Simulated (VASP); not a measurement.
Given:

```
MgBr2
1.0
    3.81368     0.00000     0.00000
   -1.90684     3.30274     0.00000
    0.00000     0.00000     6.44944
Mg Br
1 2
Direct
  0.00000   0.00000   0.00000
  0.33333   0.66667   0.23330
  0.66667   0.33333   0.76670
```

Calculation: PBEsol GGA, VASP's PBE PAW potentials (set 64) (plane waves; VASP 6.6.1). Numerical set-up: 400 eV cut-off, 9×9×5 Γ-centred mesh, Gaussian smearing of 0.010 eV, potentials Mg Br.

Without a dispersion term in the relaxation, distances and binding between the weakly bound layers, chains or molecules are unreliable, and so is what depends on them.

### Question
What does the run give for the energy per atom (σ→0), band gap (on the k-mesh) with the smallest direct gap where there is one?

### Answer

The band gap (on the k-mesh) is 4.37 eV. The smallest direct gap (on the k-mesh) comes out as 4.37 eV and the energy per atom (σ→0) is -3317 meV/atom.

Total energies compare only between runs with the same potentials, cut-off and functional.

The structure comes from a computed database's MgBr2 entry (P-3m1); how it stands against other phases isn't given here. It was relaxed first.
